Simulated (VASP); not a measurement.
# MgGeAs2 (P-4m2) in VASP: settings compared, part 2 of 2

VASP 6.6.1.

## 3. Single point, r2SCAN (biaxial xy strain -3.2%)

File POSCAR:

```
MgGeAs2
1.0
    3.8998254263      0.0000000000      0.0000000000
    0.0000000000      3.8998254263      0.0000000000
    0.0000000000      0.0000000000      6.0778999269
Mg As Ge
1 2 1
Direct
    0.0000000000      0.0000000000      0.0000000000
    0.0000000000      0.5000000000      0.2646288997
    0.5000000000      0.0000000000      0.7353711003
    0.5000000000      0.5000000000      0.5000000000
```

File INCAR.step1:

```
  PREC = Accurate
  ENCUT = 520
  ISMEAR = -1
  SIGMA = 0.02
  LREAL = F
  LASPH = T
  NELM = 100
  NBANDS = 21
  GGA = PE
  ALGO = Normal
  EDIFF = 1E-4
  LWAVE = T
  LCHARG = F
```

File INCAR.step2:

```
  PREC = Accurate
  ENCUT = 520
  EDIFF = 1E-7
  ISMEAR = -1
  SIGMA = 0.02
  LREAL = F
  LASPH = T
  NELM = 100
  ALGO = Normal
  ISIF = 2
  LWAVE = F
  LCHARG = F
  METAGGA = R2SCAN
  LMIXTAU = T
  NBANDS = 21
  ISTART = 1
```

File KPOINTS:

```
regular mesh
0
Gamma
  6 6 4
```

Potentials or basis: VASP PAW PBE potentials, release 64 (Mg, As, Ge_d).

Command:

```
$ cat potpaw_PBE.64/Mg/POTCAR potpaw_PBE.64/As/POTCAR potpaw_PBE.64/Ge_d/POTCAR > POTCAR
$ cp INCAR.step1 INCAR
$ mpirun -np 1 vasp_std > vasp.out
$ cp INCAR.step2 INCAR
$ mpirun -np 1 vasp_std > vasp.out
```

OUTCAR:

```text
PREC = Accurate
   ENCUT = 520
   EDIFF = 1E-7
   ISMEAR = -1
   LREAL = F
   LASPH = T
   NELM = 100
   ISIF = 2
   METAGGA = R2SCAN
   ISTART = 1

 ion  position               nearest neighbor table
   1  0.000  0.000  0.000-   2 2.53   3 2.53   2 2.53   3 2.53
   2  0.000  0.500  0.265-   4 2.42   4 2.42   1 2.53   1 2.53
   3  0.500  0.000  0.735-   4 2.42   4 2.42   1 2.53   1 2.53
   4  0.500  0.500  0.500-   2 2.42   3 2.42   3 2.42   2 2.42

  LATTYP: Found a simple tetragonal cell.
 ALAT       =     3.8998254263
 C/A-ratio  =     1.5585056413

  Lattice vectors:

 A1 = (   3.8998254263,   0.0000000000,   0.0000000000)
 A2 = (   0.0000000000,   3.8998254263,   0.0000000000)
 A3 = (   0.0000000000,   0.0000000000,   6.0778999269)

Analysis of symmetry for initial positions (statically):
=====================================================================
 Subroutine PRICEL returns:
 Original cell was already a primitive cell.

 Routine SETGRP: Setting up the symmetry group for a
 simple tetragonal supercell.

 Subroutine GETGRP returns: Found  8 space group operations
 (whereof  8 operations were pure point group operations)
 out of a pool of 16 trial point group operations.

The static configuration has the point symmetry D_2d.

Analysis of symmetry for dynamics (positions and initial velocities):
=====================================================================
 Subroutine PRICEL returns:
 Original cell was already a primitive cell.

 Routine SETGRP: Setting up the symmetry group for a
 simple tetragonal supercell.

 Subroutine GETGRP returns: Found  8 space group operations
 (whereof  8 operations were pure point group operations)
 out of a pool of 16 trial point group operations.

The dynamic configuration has the point symmetry D_2d.

 Subroutine INISYM returns: Found  8 space group operations
 (whereof  8 operations are pure point group operations),
 and found     1 'primitive' translations

----------------------------------------------------------------------------------------

                                     Primitive cell

  volume of cell :      92.4366

  direct lattice vectors                    reciprocal lattice vectors
     3.899825426  0.000000000  0.000000000     0.256421734  0.000000000  0.000000000
     0.000000000  3.899825426  0.000000000     0.000000000  0.256421734  0.000000000
     0.000000000  0.000000000  6.077899927     0.000000000  0.000000000  0.164530514

  length of vectors
     3.899825426  3.899825426  6.077899927     0.256421734  0.256421734  0.164530514

  position of ions in fractional coordinates (direct lattice)
     0.000000000  0.000000000  0.000000000
     0.000000000  0.500000000  0.264628900
     0.500000000  0.000000000  0.735371100
     0.500000000  0.500000000  0.500000000

  ion indices of the primitive-cell ions
   primitive index   ion index
                 1           1
                 2           2
                 3           3
                 4           4

----------------------------------------------------------------------------------------

 KPOINTS: regular mesh

Automatic generation of k-mesh.
 Grid dimensions read from file:
 generate k-points for:    6    6    4

 Generating k-lattice:

  Cartesian coordinates                     Fractional coordinates (reciprocal lattice)
     0.042736956  0.000000000  0.000000000     0.166666667  0.000000000  0.000000000
     0.000000000  0.042736956  0.000000000     0.000000000  0.166666667  0.000000000
     0.000000000  0.000000000  0.041132629     0.000000000  0.000000000  0.250000000

  Length of vectors
     0.042736956  0.042736956  0.041132629

  Shift w.r.t. Gamma in fractional coordinates (k-lattice)
     0.000000000  0.000000000  0.000000000

 Subroutine IBZKPT returns following result:
 ===========================================

 Found     30 irreducible k-points:

 Following reciprocal coordinates:
            Coordinates               Weight
  0.000000  0.000000  0.000000      1.000000
  0.166667  0.000000  0.000000      4.000000
  0.333333  0.000000  0.000000      4.000000
  0.500000  0.000000  0.000000      2.000000
  0.166667  0.166667  0.000000      4.000000
  0.333333  0.166667  0.000000      8.000000
[... 16 lines left out ...]
  0.333333  0.000000  0.500000      4.000000
  0.500000  0.000000  0.500000      2.000000
 [... further k-points ...]
   k-points           NKPTS =     30   k-points in BZ     NKDIM =     30   number of bands    NBANDS=     21
   number of dos      NEDOS =    301   number of ions     NIONS =      4
   total plane-waves  NPLWV =  43200
   dimension x,y,z NGX =    30 NGY =   30 NGZ =   48
   dimension x,y,z NGXF=    60 NGYF=   60 NGZF=   96
   ions per type =               1   2   1
   NGX,Y,Z   is equivalent  to a cutoff of  12.79, 12.79, 13.13 a.u.
   NGXF,Y,Z  is equivalent  to a cutoff of  25.58, 25.58, 26.26 a.u.
 SYSTEM =  unknown system
   PREC   = accura    normal or accurate (medium, high low for compatibility)
   ISTART =      1    job   : 0-new  1-cont  2-samecut
   ICHARG =      0    charge: 1-file 2-atom 10-const
   ISPIN  =      1    spin polarized calculation?
   LNONCOLLINEAR =      F non collinear calculations
   LSORBIT =      F    spin-orbit coupling
   LASPH  =      T    aspherical Exc in radial PAW
   ENCUT  =  520.0 eV  38.22 Ry    6.18 a.u.   7.25  7.25 11.30*2*pi/ulx,y,z
   NELM   =    100;   NELMIN=  2; NELMDL=  0     # of ELM steps
   EDIFF  = 0.1E-06   stopping-criterion for ELM
   LREAL  =      F    real-space projection
   EDIFFG = 0.1E-05   stopping-criterion for IOM
   NSW    =      0    number of steps for IOM
   IBRION =     -1    ionic relax: 0-MD 1-quasi-New 2-CG
   NFREE  =      0    steps in history (QN), initial steepest desc. (CG)
   ISIF   =      2    stress and relaxation
   ISYM   =      2    0-nonsym 1-usesym 2-fastsym
   POTIM  = 0.5000    time-step for ionic-motion
   TEBEG  =    0.0;   TEEND  =   0.0 temperature during run
   PSTRESS=    0.0 pullay stress
   NELECT =      26.0000    total number of electrons
   NUPDOWN=      -1.0000    fix difference up-down
   EMIN   =  10.00;   EMAX   =-10.00  energy-range for DOS
   EFERMI =   0.00;   METHOD = LEGACY
   ISMEAR =    -1;   SIGMA  =   0.02  broadening in eV -4-tet -1-fermi 0-gaus
   EFERMI_NEDOS =   21; number of points for ismear=-14 and -15
   IALGO  =     38    algorithm
   IMIX   =      4    mixing-type and parameters
     AMIX     =   0.40;   BMIX     =  1.00
     AMIX_MAG =   1.60;   BMIX_MAG =  1.00
  volume/ion in A,a.u.               =      23.11       155.95
  Fermi-wavevector in a.u.,A,eV,Ry     =   1.072633  2.026983 15.654080  1.150542
  Thomas-Fermi vector in A             =   2.208409
   LORBIT       =      0    0 simple, 1 ext, 2 COOP (PROOUT), +10 PAW based schemes
   METAGGA = R2SCAN    functional components
   LHFCALC =     F    Hartree Fock is set to
   AEXX    =    0.0000 exact exchange contribution
   IVDW    =     0    specifies the selected vdW correction
   LEPSILON=     F    determine dielectric tensor
   LRPA    =     F    only Hartree local field effects (RPA)
 non-spin polarized calculation
  energy-cutoff  :      520.00
  volume of cell :       92.44
 maximum number of plane-waves:      2519
 NGX is ok and might be reduce to    30
   NGX = 15   NGY = 15   NGZ = 23

 number of electron      26.0000002 magnetization

 Free energy of the ion-electron system (eV)
  ---------------------------------------------------
  ext. energy  EPLUGINS =         0.00000000
  ---------------------------------------------------
  free energy    TOTEN  =       -48.52107152 eV

  energy without entropy =      -48.52067212  energy(sigma->0) =      -48.52087182

 E-fermi :   3.5913     XC(G=0):  -9.6632

 val. band max:        3.5210596125   @ k =   0.1667   0.0000   0.0000
 cond. band min:       3.6397784990   @ k =   0.0000   0.0000   0.0000
 fundamental gap:      0.1187188864
 Fermi energy:         3.5912550369

 k-point     1 :       0.0000    0.0000    0.0000
  band No.  band energies     occupation
      1     -22.3159      2.00000
      2     -22.3151      2.00000
      3     -22.3151      2.00000
      4     -22.2946      2.00000
      5     -22.2697      2.00000
      6     -10.1396      2.00000
[... 13 lines left out ...]
     20      12.0412      0.00000
     21      12.1519      0.00000
[... 529 lines left out ...]
 k-point    24 :       0.5000    0.0000    0.5000
  band No.  band energies     occupation
      1     -22.3222      2.00000
      2     -22.3147      2.00000
      3     -22.3072      2.00000
      4     -22.2911      2.00000
      5     -22.2721      2.00000
      6      -8.8657      2.00000
[... 13 lines left out ...]
     20      11.3864      0.00000
     21      11.6974      0.00000

 [... further k-points ...]
[... 5 lines left out ...]
  --------------------------------------------------------------------------------------
  -------------------------------------------------------------------------------------
  Total        2.6449729      2.6449729      1.8130530      0.0000000      0.0000000      0.0000000
  in kB       45.8445723     45.8445723     31.4251390      0.0000000      0.0000000      0.0000000
  external PRESSURE =      41.0380945 kB  Pullay stress =       0.0000000 kB

 VOLUME and BASIS-vectors are now :
 -----------------------------------------------------------------------------
  energy-cutoff  :      520.00
  volume of cell :       92.44
      direct lattice vectors                 reciprocal lattice vectors
     3.899825426  0.000000000  0.000000000     0.256421734  0.000000000  0.000000000
     0.000000000  3.899825426  0.000000000     0.000000000  0.256421734  0.000000000
     0.000000000  0.000000000  6.077899927     0.000000000  0.000000000  0.164530514

 POSITION                                       TOTAL-FORCE (eV/Angst)
 -----------------------------------------------------------------------------------
      0.00000      0.00000      0.00000        -0.000000      0.000000      0.000000
      0.00000      1.94991      1.60839         0.000000      0.000000     -0.036612
      1.94991      0.00000      4.46951         0.000000      0.000000      0.036612
      1.94991      1.94991      3.03895         0.000000     -0.000000      0.000000
 -----------------------------------------------------------------------------------
    total drift:                                0.000000      0.000000      0.000000

  FREE ENERGIE OF THE ION-ELECTRON SYSTEM (eV)
  ---------------------------------------------------
  free  energy   TOTEN  =       -48.5210715179 eV

  energy  without entropy=      -48.5206721164  energy(sigma->0) =      -48.52087182
```

Wall time 2.3 min (1 thread of Intel Xeon Platinum 8488C (Sapphire Rapids), shared host); peak memory 0.24 GiB.

Results:

```yaml
Free_energy: -48.5211 eV
Pressure: 4.1 GPa
Largest_force: 0.037 eV/Å
Band_gap_on_the_k_mesh: 0.12 eV (least direct gap 0.13 eV)
```

Forces on the atoms (eV/Å):
```
Mg   0.000  0.000  0.000
As   0.000  0.000 -0.037
As   0.000  0.000  0.037
Ge   0.000  0.000  0.000
```

Caveat: the cell differs from its parent crystal (biaxial xy strain -3.2%); the cell stands under pressure; the PAW data sets were made with another functional, which shifts forces and pressure a little. A k mesh can miss the band edges.

The gap in the log of VASP goes by the Fermi energy; the results here count the filled bands.